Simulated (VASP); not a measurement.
# TeWS in VASP: notebook

One slab, TeWS, is run at these levels: PBE+D3(BJ); tasks: single point.

Program: VASP 6.6.1. These are calculated values, not measurements. Logs are shortened: lines on timing, memory, paths and dates and some standing lists are left out, and cuts for length are marked.

**1. The cell of the first run**

The cell holds a slab with vacuum, 6 atoms: a = 3.330 Å, b = 3.330 Å, c = 24.313 Å, α = 90.00°, β = 90.00°, γ = 120.00°.

The cell was built by a generator and needn't be a form met in nature.

**2. Single point, PBE+D3(BJ) (upper layer slid by (2/6, 4/6) of the cell)**

Contents of INCAR:

```
PREC = Accurate
ENCUT = 520
EDIFF = 1E-6
ISMEAR = 0
SIGMA = 0.05
LREAL = F
LASPH = T
NELM = 60
ALGO = Normal
ISIF = 2
LWAVE = F
LCHARG = F
LDIPOL = T
IDIPOL = 3
DIPOL = 0.5 0.5 0.406
GGA = PE
IVDW = 12
NBANDS = 35
```

Contents of KPOINTS:

```
regular mesh
0
Gamma
  9 9 1
```

Contents of POSCAR:

```
TeWS
1.0
    3.3296719274      0.0000000000      0.0000000000
   -1.6648359637      2.8835804754      0.0000000000
    0.0000000000      0.0000000000     24.3129140307
W S Te
2 2 2
Direct
    0.0000000000      0.0000000000      0.2640031872
    1.0000000000      2.0000000000      0.5599963785
    0.3333333333      0.6666666667      0.3251957789
    0.6666666667      1.3333333333      0.6211889703
    0.3333333333      0.6666666667      0.1850868223
    0.6666666667      1.3333333333      0.4810800137
```

Potentials or basis: VASP PAW PBE potentials, release 64 (W_sv, S, Te).

Started as:

```sh
$ cat potpaw_PBE.64/W_sv/POTCAR potpaw_PBE.64/S/POTCAR potpaw_PBE.64/Te/POTCAR > POTCAR
$ mpirun -np 1 vasp_std > vasp.out
```

OUTCAR:

```text
PREC = Accurate
   ENCUT = 520
   EDIFF = 1E-6
   ISMEAR = 0
   LREAL = F
   LASPH = T
   NELM = 60
   ISIF = 2
   GGA = PE
   IVDW = 12
 IVDW          = 12

 ion  position               nearest neighbor table
   1  0.000  0.000  0.264-   3 2.43   3 2.43   3 2.43   5 2.72   5 2.72   5 2.72
   2  0.000  0.000  0.560-   4 2.43   4 2.43   4 2.43   6 2.72   6 2.72   6 2.72
   3  0.333  0.667  0.325-   1 2.43   1 2.43   1 2.43
   4  0.667  0.333  0.621-   2 2.43   2 2.43   2 2.43
   5  0.333  0.667  0.185-   1 2.72   1 2.72   1 2.72
   6  0.667  0.333  0.481-   2 2.72   2 2.72   2 2.72

  LATTYP: Found a hexagonal cell.
 ALAT       =     3.3296719274
 C/A-ratio  =     7.3018947695

  Lattice vectors:

 A1 = (   3.3296719274,   0.0000000000,   0.0000000000)
 A2 = (  -1.6648359637,   2.8835804754,   0.0000000000)
 A3 = (   0.0000000000,   0.0000000000,  24.3129140307)

Analysis of symmetry for initial positions (statically):
=====================================================================
 Subroutine PRICEL returns:
 Original cell was already a primitive cell.

 Routine SETGRP: Setting up the symmetry group for a
 hexagonal supercell.

 Subroutine GETGRP returns: Found  6 space group operations
 (whereof  6 operations were pure point group operations)
 out of a pool of 24 trial point group operations.

The static configuration has the point symmetry C_3v.

Analysis of symmetry for dynamics (positions and initial velocities):
=====================================================================
 Subroutine PRICEL returns:
 Original cell was already a primitive cell.

 Routine SETGRP: Setting up the symmetry group for a
 hexagonal supercell.

 Subroutine GETGRP returns: Found  6 space group operations
 (whereof  6 operations were pure point group operations)
 out of a pool of 24 trial point group operations.

The dynamic configuration has the point symmetry C_3v.

 Subroutine INISYM returns: Found  6 space group operations
 (whereof  6 operations are pure point group operations),
 and found     1 'primitive' translations

----------------------------------------------------------------------------------------

                                     Primitive cell

  volume of cell :     233.4375

  direct lattice vectors                    reciprocal lattice vectors
     3.329671927  0.000000000  0.000000000     0.300329889  0.173395542  0.000000000
    -1.664835964  2.883580475  0.000000000     0.000000000  0.346791084  0.000000000
     0.000000000  0.000000000 24.312914031     0.000000000  0.000000000  0.041130405

  length of vectors
[... 91 lines left out ...]
   EFERMI =   0.00;   METHOD = LEGACY
   ISMEAR =     0;   SIGMA  =   0.05  broadening in eV -4-tet -1-fermi 0-gaus
   EFERMI_NEDOS =   21; number of points for ismear=-14 and -15
   IALGO  =     38    algorithm
   IMIX   =      4    mixing-type and parameters
     AMIX     =   0.40;   BMIX     =  1.00
     AMIX_MAG =   1.60;   BMIX_MAG =  1.00
  volume/ion in A,a.u.               =      38.91       262.55
  Fermi-wavevector in a.u.,A,eV,Ry     =   0.992398  1.875360 13.399742  0.984853
  Thomas-Fermi vector in A             =   2.124207
   LORBIT       =      0    0 simple, 1 ext, 2 COOP (PROOUT), +10 PAW based schemes
   GGA     = PE    functional components
   LHFCALC =     F    Hartree Fock is set to
   AEXX    =    0.0000 exact exchange contribution
   IVDW    =    12    specifies the selected vdW correction
   LEPSILON=     F    determine dielectric tensor
   LRPA    =     F    only Hartree local field effects (RPA)
 non-spin polarized calculation
 Gauss-broadening in eV      SIGMA  =   0.05
  energy-cutoff  :      520.00
  volume of cell :      233.44
 maximum number of plane-waves:      6331
 NGX is ok and might be reduce to    28
   NGX = 13   NGY = 13   NGZ = 91

 dipolmoment           0.000000      0.000000     -0.000018 electrons x Angstroem

 number of electron      51.9999998 magnetization

 dipolmoment           0.000000      0.000000      0.138623 electrons x Angstroem

 Free energy of the ion-electron system (eV)
  ---------------------------------------------------
  ext. energy  EPLUGINS =         0.00000000
  ---------------------------------------------------
  free energy    TOTEN  =       -42.63402059 eV

  energy without entropy =      -42.63395556  energy(sigma->0) =      -42.63398808

 E-fermi :   2.5773     XC(G=0):  -6.3643

 val. band max:        2.4978854209   @ k =   0.0000   0.0000   0.0000
 cond. band min:       2.6856941059   @ k =   0.3333   0.3333   0.0000
 fundamental gap:      0.1878086850
 Fermi energy:         2.5772834148

 k-point     1 :       0.0000    0.0000    0.0000
  band No.  band energies     occupation
      1     -72.7704      2.00000
      2     -71.5512      2.00000
      3     -37.0246      2.00000
      4     -36.8904      2.00000
      5     -36.8904      2.00000
      6     -35.8037      2.00000
[... 445 lines left out ...]
     34       6.1738      0.00000
     35       7.1583      0.00000

------------------------ aborting loop because EDIFF is reached ----------------------------------------

 vacuum level on the upper side and lower side of the slab       (xc-potential included)         1.138        -1.389

 Edisp (eV)   -2.37599

 E8    (eV) :    -1.0993

  FORCE on cell =-STRESS in cart. coord.  units (eV):
  Direction    XX          YY          ZZ          XY          YZ          ZX
  --------------------------------------------------------------------------------------
  -------------------------------------------------------------------------------------
  Total      -0.21092    -0.21092    -0.68853    -0.00000     0.00000     0.00000
  in kB      -1.44765    -1.44765    -4.72564    -0.00000     0.00000     0.00000
  external pressure =       -2.54 kB  Pullay stress =        0.00 kB

 VOLUME and BASIS-vectors are now :
 -----------------------------------------------------------------------------
  energy-cutoff  :      520.00
  volume of cell :      233.44
      direct lattice vectors                 reciprocal lattice vectors
     3.329671927  0.000000000  0.000000000     0.300329889  0.173395542  0.000000000
    -1.664835964  2.883580475  0.000000000     0.000000000  0.346791084  0.000000000
     0.000000000  0.000000000 24.312914031     0.000000000  0.000000000  0.041130405

 POSITION                                       TOTAL-FORCE (eV/Angst)
 -----------------------------------------------------------------------------------
      0.00000      0.00000      6.41869         0.000000      0.000000      0.064237
      0.00000      0.00000     13.61514         0.000000     -0.000000     -0.010694
     -0.00000      1.92239      7.90646        -0.000000      0.000000      0.074118
      1.66484      0.96119     15.10291         0.000000      0.000000     -0.002817
     -0.00000      1.92239      4.50000        -0.000000      0.000000     -0.003935
      1.66484      0.96119     11.69646         0.000000     -0.000000     -0.120908
 -----------------------------------------------------------------------------------
    total drift:                               -0.000000     -0.000000     -0.000107

  FREE ENERGIE OF THE ION-ELECTRON SYSTEM (eV)
  ---------------------------------------------------
  free  energy   TOTEN  =       -45.0100090008 eV

  energy  without entropy=      -45.0099439635  energy(sigma->0) =      -45.00997648

 vacuum level on the upper side and lower side of the slab         8.162         5.591
```

stdout:

```text
POSCAR found type information on POSCAR W S Te
 POSCAR found :  3 types and       6 ions
 scaLAPACK will be used
 LDA part: xc-table for (Slater+PW92), standard interpolation
 POSCAR, INCAR and KPOINTS ok, starting setup
 FFT: planning ... GRIDC
 FFT: planning ... GRID_SOFT
 FFT: planning ... GRID
 WAVECAR not read
 entering main loop
```

Wall time 2.3 min (1 thread of Intel Xeon 6975P-C (Granite Rapids), shared host); peak memory 0.41 GiB.

What came out:

| Item | Value |
| --- | --- |
| Free energy | -45.0100 eV |
| Largest force | 0.121 eV/Å |
| Band gap on the k mesh | 0.19 eV, indirect (least direct gap 0.44 eV) |
| Dispersion energy per atom | -0.396 eV |

Forces in eV/Å, atoms in the order of the input:
```
W    0.000  0.000  0.064
W    0.000  0.000 -0.011
S    0.000  0.000  0.074
S    0.000  0.000 -0.003
Te   0.000  0.000 -0.004
Te   0.000  0.000 -0.121
```

Caveat: spin-orbit coupling is left out, which moves the levels of the heavy elements.

**3. Single point, PBE+D3(BJ) (upper layer slid by (1/6, 4/6) of the cell)**

Contents of INCAR:

```
SYSTEM = TeWS
ALGO = Fast ; DIPOL = 0.5 0.5 0.406
EDIFF = 1E-6 ; ENCUT = 520
GGA = PE ; IDIPOL = 3
ISIF = 2 ; ISMEAR = 0
IVDW = 12 ; LASPH = .True.
LCHARG = .True. ; LDIPOL = .True.
LELF = .True. ; LREAL = .False.
LVACPOTAV = .True. ; LVHAR = .True.
LWAVE = .False. ; NBANDS = 35
NELM = 80 ; PREC = Accurate
SIGMA = 0.05
```

Contents of KPOINTS:

```
k-points
0
Gamma
  9 9 1
  0 0 0
```

Contents of POSCAR:

```
TeWS
1.0
    3.3296719274      0.0000000000      0.0000000000
   -1.6648359637      2.8835804754      0.0000000000
    0.0000000000      0.0000000000     24.3129140307
W S Te
2 2 2
Direct
    0.0000000000      0.0000000000      0.2640031872
    0.8333333333      2.0000000000      0.5599963785
    0.3333333333      0.6666666667      0.3251957789
    0.5000000000      1.3333333333      0.6211889703
    0.3333333333      0.6666666667      0.1850868223
    0.5000000000      1.3333333333      0.4810800137
```

Potentials or basis: VASP PAW PBE potentials, release 64 (W_sv, S, Te).

Started as:

```sh
$ cat potpaw_PBE.64/W_sv/POTCAR potpaw_PBE.64/S/POTCAR potpaw_PBE.64/Te/POTCAR > POTCAR
$ mpirun -np 1 vasp_std > vasp.out
```

Run time: 7.6 min. Hardware: 1 thread of Intel Xeon 6975P-C (Granite Rapids), shared host; peak memory 0.58 GiB.

Results (log left out):

| Quantity | Value |
| --- | --- |
| Free energy | -45.0083 eV |
| Largest force | 0.118 eV/Å |
| Band gap on the k mesh | 0.18 eV, indirect (least direct gap 0.44 eV) |
| Dispersion energy per atom | -0.396 eV |
| Ionisation potential of the upper face | 5.72 eV |

Forces on the atoms (eV/Å):
```
W   -0.002  0.003  0.063
W    0.001 -0.002 -0.008
S   -0.003  0.005  0.069
S    0.000  0.000 -0.003
Te   0.000  0.000 -0.004
Te   0.005 -0.005 -0.117
```

Levels at points of the mesh, in eV from the valence-band top:
```
           k point  band 22  band 23  band 24  band 25  band 26  band 27  band 28  band 29  band 30  band 31
(0.00, 0.00, 0.00)    -2.08    -1.11    -0.85    -0.85     0.00     1.51     1.51     2.42     2.59     2.59
```

Caveat: spin-orbit coupling is left out, which moves the levels of the heavy elements.

**4. Single point, PBE+D3(BJ) (upper layer slid by (0/6, 1/6) of the cell)**

Contents of INCAR:

```
PREC     = Accurate       # precision mode
ENCUT    = 520            # plane-wave cutoff, eV
EDIFF    = 1E-7           # SCF threshold, eV
ISMEAR   = 0              # smearing method
SIGMA    = 0.05           # smearing width, eV
LREAL    = False          # projectors in reciprocal space
LASPH    = True           # aspherical terms in the spheres
NELM     = 80             # most SCF steps
ALGO     = Fast           # electronic algorithm
ISIF     = 2              # what is computed and relaxed
LWAVE    = False          # write WAVECAR
LCHARG   = False          # write CHGCAR
LDIPOL   = True         
IDIPOL   = 3            
DIPOL    = 0.5 0.5 0.406
GGA      = PE             # functional
IVDW     = 12             # dispersion correction
NBANDS   = 35             # bands
```

Contents of KPOINTS:

```
Automatic mesh
0
Gamma
  9 9 1
```

Contents of POSCAR:

```
TeWS
1.0
    3.3296719274      0.0000000000      0.0000000000
   -1.6648359637      2.8835804754      0.0000000000
    0.0000000000      0.0000000000     24.3129140307
W S Te
2 2 2
Direct
    0.0000000000      0.0000000000      0.2640031872
    0.6666666667      1.5000000000      0.5599963785
    0.3333333333      0.6666666667      0.3251957789
    0.3333333333      0.8333333333      0.6211889703
    0.3333333333      0.6666666667      0.1850868223
    0.3333333333      0.8333333333      0.4810800137
```

Started as:

```sh
$ cat potpaw_PBE.64/W_sv/POTCAR potpaw_PBE.64/S/POTCAR potpaw_PBE.64/Te/POTCAR > POTCAR
$ mpirun -np 1 vasp_std > vasp.out
```

Run time: 7.1 min. Hardware: 1 thread of Intel Xeon 6975P-C (Granite Rapids), shared host; peak memory 0.58 GiB.

The run converged. Its results:

- Free energy: -44.9913 eV
- Largest force: 0.079 eV/Å
- Band gap on the k mesh: 0.17 eV, indirect (least direct gap 0.43 eV)
- Dispersion energy per atom: -0.396 eV

Forces in eV/Å, atoms in the order of the input:
```
W    0.005 -0.007  0.058
W   -0.004  0.005  0.010
S    0.008 -0.011  0.019
S    0.000  0.000 -0.005
Te  -0.001  0.001 -0.005
Te  -0.008  0.013 -0.077
```

Levels at points of the mesh, in eV from the valence-band top:
| k point | band 22 | band 23 | band 24 | band 25 | band 26 | band 27 | band 28 | band 29 | band 30 | band 31 |
| --- | --- | --- | --- | --- | --- | --- | --- | --- | --- | --- |
| (0.00, 0.00, 0.00) | -2.09 | -1.12 | -0.85 | -0.85 | 0.00 | 1.50 | 1.50 | 2.42 | 2.57 | 2.58 |

Caveat: spin-orbit coupling is left out, which moves the levels of the heavy elements.

**5. Summary**

| cell | gap on the mesh (eV) | largest force (eV/Å) |
| --- | --- | --- |
| upper layer slid by (2/6, 4/6) of the cell | 0.19 | 0.12 |
| upper layer slid by (1/6, 4/6) of the cell | 0.18 | 0.12 |
| upper layer slid by (0/6, 1/6) of the cell | 0.17 | 0.08 |

Alike in all rows: task single point; level PBE+D3(BJ); potentials or basis VASP PAW PBE potentials, release 64 (W_sv, S, Te); no spin polarisation; k mesh 9 × 9 × 1; cutoff (eV) 520; smearing gaussian 0.05 eV.

Caveats: spin-orbit coupling is left out, which moves the levels of the heavy elements.

Total energies depend on the potentials used, so only differences within one code and one set of settings carry meaning.
